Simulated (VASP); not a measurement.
VASP runs on RuAl (CsCl type) share one base input (PBE GGA, plane waves, VASP's PBE PAW potentials (set 64)) and change the settings named in each case.

KPOINTS:
```
Regular mesh
0
gamma
  11 11 11
0 0 0
```

### INCAR
```
SYSTEM = RuAl
PREC = Accurate
ENCUT = 400
EDIFF = 1E-6
NELM = 100
ALGO = Normal
LREAL = .FALSE.
LASPH = .TRUE.
ISMEAR = 1
SIGMA = 0.1
GGA = PE
LMAXMIX = 4
LWAVE = .FALSE.
LCHARG = .FALSE.
ISIF = 2
```

POSCAR:
```
RuAl
1
    3.0298780000     0.0000000000     0.0000000000
    0.0000000000     2.9250070000     0.0000000000
    0.0000000000     0.0000000000     2.9161720000
Al Ru
1 1
Direct
  0.5000000000   0.5000000000   0.5000000000
  0.0314700000   0.0000000000   0.0000000000
```

POTCAR, in this order: Al Ru_pv (PBE.64 set). Program: vasp_std.

```json
[
 {"change": "base run", "E(σ→0) (eV/atom)": "-7.0760", "pressure (GPa)": "11.25", "largest force (eV/Å)": "0.892", "−TS (eV)": "-0.0007"},
 {"change": "GGA = AM", "E(σ→0) (eV/atom)": "-7.5478", "pressure (GPa)": "4.47", "largest force (eV/Å)": "0.891", "−TS (eV)": "-0.0009"},
 {"change": "GGA = 91", "E(σ→0) (eV/atom)": "-7.0478", "pressure (GPa)": "11.87", "largest force (eV/Å)": "0.874", "−TS (eV)": "-0.0005"},
 {"change": "GGA removed, LMIXTAU = .TRUE., METAGGA = R2SCAN", "E(σ→0) (eV/atom)": "-16.7657", "pressure (GPa)": "6.89", "largest force (eV/Å)": "0.903", "−TS (eV)": "0.0000"},
 {"change": "IVDW = 11", "E(σ→0) (eV/atom)": "-7.5040", "pressure (GPa)": "4.22", "largest force (eV/Å)": "0.879", "−TS (eV)": "-0.0007"},
 {"change": "IVDW = 12", "E(σ→0) (eV/atom)": "-7.6104", "pressure (GPa)": "4.34", "largest force (eV/Å)": "0.890", "−TS (eV)": "-0.0007"},
 {"change": "GGA removed, LMIXTAU = .TRUE., METAGGA = TPSS", "E(σ→0) (eV/atom)": "-13.4874", "pressure (GPa)": "8.94", "largest force (eV/Å)": "0.935", "−TS (eV)": "-0.0002"}
]
```
 Energies of different potentials or functionals have different zeros.

Left out are runs that ran out of time, are held back, or changed the cell or the kind of run, fixed moments of cells without a moment, rows past the twelfth, gaps on odd meshes, pressures of charged cells and columns that move by less than the noise.

The compound is RuAl in the CsCl type structure. The cell was not relaxed at this level, it is distorted from the ideal structure. The electron count is odd and the run is not spin-polarised, which forces a metal.
